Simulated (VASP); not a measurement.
Computed with LDA (Ceperley-Alder, Perdew-Zunger), VASP's LDA PAW potentials (set 64) (plane waves; VASP).

Input for VASP

### POSCAR
```
La2O3
1
    1.9328555249    -3.3478038631     0.0000000000
    1.9328555249     3.3478038631    -0.0000000000
    0.0000000000    -0.0000000000     5.8207837911
La O
2 3
Direct
  0.3333330000   0.6666670000   0.2411159859
  0.6666670000   0.3333330000   0.7588840141
  0.0000000000   0.0000000000   0.0000000000
  0.3333330000   0.6666670000   0.6486921325
  0.6666670000   0.3333330000   0.3513078675
```

**KPOINTS_OPT**
```
k-points along high-symmetry lines
11
Line-mode
Reciprocal
  0.000000   0.000000   0.000000 ! GAMMA
  0.500000   0.000000   0.000000 ! M

  0.500000   0.000000   0.000000 ! M
  0.333333   0.333333   0.000000 ! K

  0.333333   0.333333   0.000000 ! K
  0.000000   0.000000   0.000000 ! GAMMA

  0.000000   0.000000   0.000000 ! GAMMA
  0.000000   0.000000   0.500000 ! A

  0.000000   0.000000   0.500000 ! A
  0.500000   0.000000   0.500000 ! L

  0.500000   0.000000   0.500000 ! L
  0.333333   0.333333   0.500000 ! H

  0.333333   0.333333   0.500000 ! H
  0.000000   0.000000   0.500000 ! A

  0.500000   0.000000   0.500000 ! L
  0.500000   0.000000   0.000000 ! M

  0.333333   0.333333   0.500000 ! H
  0.333333   0.333333   0.000000 ! K
```

File KPOINTS:
```
Automatic mesh
0
Gamma
7 7 4
0 0 0
```

### INCAR
```
# general
SYSTEM  = La2O3
PREC    = Accurate
ENCUT   = 520   # plane-wave cut-off (eV)
LREAL   = .FALSE.   # projection in real space or not
LASPH   = .TRUE.   # aspherical one-centre terms

# electronic loop
EDIFF   = 1E-7   # SCF stop (eV)
NELM    = 100   # most electronic steps
ALGO    = Normal   # blocked Davidson
LMAXMIX = 6   # l cut-off of mixed one-centre charges

# smearing
ISMEAR  = 0   # Gaussian
SIGMA   = 0.05   # width (eV)

# ions
ISIF    = 2

# output
LWAVE   = .TRUE.
LCHARG  = .FALSE.
LORBIT  = 11   # lm-projected
```

POTCAR, in this order: La O (LDA.64 set). Program: vasp_std.

Output of the run:

File OSZICAR:
```
       N       E                     dE             d eps       ncg     rms          rms(c)
DAV:   1     0.458682389684E+03    0.45868E+03   -0.15903E+04  1384   0.262E+03
DAV:   2     0.872078831276E+02   -0.37147E+03   -0.36611E+03  1936   0.416E+02
DAV:   3    -0.325121853678E+02   -0.11972E+03   -0.11803E+03  2520   0.220E+02
DAV:   4    -0.503148791495E+02   -0.17803E+02   -0.17797E+02  2352   0.927E+01
DAV:   5    -0.514204909473E+02   -0.11056E+01   -0.11052E+01  2576   0.277E+01    0.150E+01
DAV:   6    -0.461173637336E+02    0.53031E+01   -0.47925E+01  2096   0.442E+01    0.778E+00
DAV:   7    -0.459648874781E+02    0.15248E+00   -0.50126E+00  2560   0.242E+01    0.371E+00
DAV:   8    -0.458835232527E+02    0.81364E-01   -0.53437E-01  2336   0.647E+00    0.120E+00
DAV:   9    -0.458663943146E+02    0.17129E-01   -0.79238E-02  2408   0.236E+00    0.368E-01
DAV:  10    -0.458669443457E+02   -0.55003E-03   -0.26609E-02  2264   0.120E+00    0.173E-01
DAV:  11    -0.458671243489E+02   -0.18000E-03   -0.65442E-03  2544   0.664E-01    0.110E-01
DAV:  12    -0.458670885809E+02    0.35768E-04   -0.15731E-03  2400   0.265E-01    0.418E-02
DAV:  13    -0.458670827842E+02    0.57967E-05   -0.59977E-04  2320   0.172E-01    0.232E-02
DAV:  14    -0.458670745001E+02    0.82841E-05   -0.87434E-05  2408   0.924E-02    0.462E-03
DAV:  15    -0.458670749704E+02   -0.47028E-06   -0.48020E-06  2216   0.191E-02    0.199E-03
DAV:  16    -0.458670749766E+02   -0.62296E-08   -0.39692E-07  1752   0.594E-03
   1 F= -.45867075E+02 E0= -.45867075E+02  d E =-.137146E-18
       N       E                     dE             ncg
       N       E                     dE             ncg
       N       E                     dE             ncg
       N       E                     dE             ncg
```

### OUTCAR
```
------------------------ aborting loop because EDIFF is reached ----------------------------------------
  FORCE on cell =-STRESS in cart. coord.  units (eV):
  Direction    XX          YY          ZZ          XY          YZ          ZX
  --------------------------------------------------------------------------------------
  Total        1.8729323      1.8729322      1.8797215      0.0000000      0.0000000     -0.0000000
  in kB       39.8347235     39.8347209     39.9791208      0.0000000      0.0000000     -0.0000000
  external PRESSURE =      39.8828551 kB  Pullay stress =       0.0000000 kB
  volume of cell :       75.33
      direct lattice vectors                 reciprocal lattice vectors
     1.932855525 -3.347803863  0.000000000     0.258684622 -0.149351641  0.000000000
     1.932855525  3.347803863  0.000000000     0.258684622  0.149351641  0.000000000
     0.000000000  0.000000000  5.820783791     0.000000000  0.000000000  0.171798169
 POSITION                                       TOTAL-FORCE (eV/Angst)
 -----------------------------------------------------------------------------------
      1.93286      1.11594      1.40348        -0.000000      0.000000     -0.001370
      1.93286     -1.11594      4.41730         0.000000      0.000000      0.001370
      0.00000      0.00000      0.00000        -0.000000     -0.000000      0.000000
      1.93286      1.11594      3.77590         0.000000      0.000000      0.002279
      1.93286     -1.11594      2.04489        -0.000000     -0.000000     -0.002279
 -----------------------------------------------------------------------------------
    total drift:                                0.000000      0.000000      0.000000
  FREE ENERGIE OF THE ION-ELECTRON SYSTEM (eV)
  ---------------------------------------------------
  free  energy   TOTEN  =       -45.8670749766 eV

  energy  without entropy=      -45.8670749766  energy(sigma->0) =      -45.86707498

 total charge

# of ion       s       p       d       f       tot
--------------------------------------------------
    1        2.042   5.693   0.717   0.287   8.739
    2        2.042   5.693   0.717   0.287   8.739
    3        1.548   3.397   0.000   0.000   4.944
    4        1.564   3.468   0.000   0.000   5.032
    5        1.564   3.468   0.000   0.000   5.032
--------------------------------------------------
tot          8.759  21.719   1.434   0.573  32.486
```
(Selected blocks of OUTCAR.)

The compound is La2O3 in the a-type structure. This cell is one point of a volume scan, at 0.97 of the reference volume.
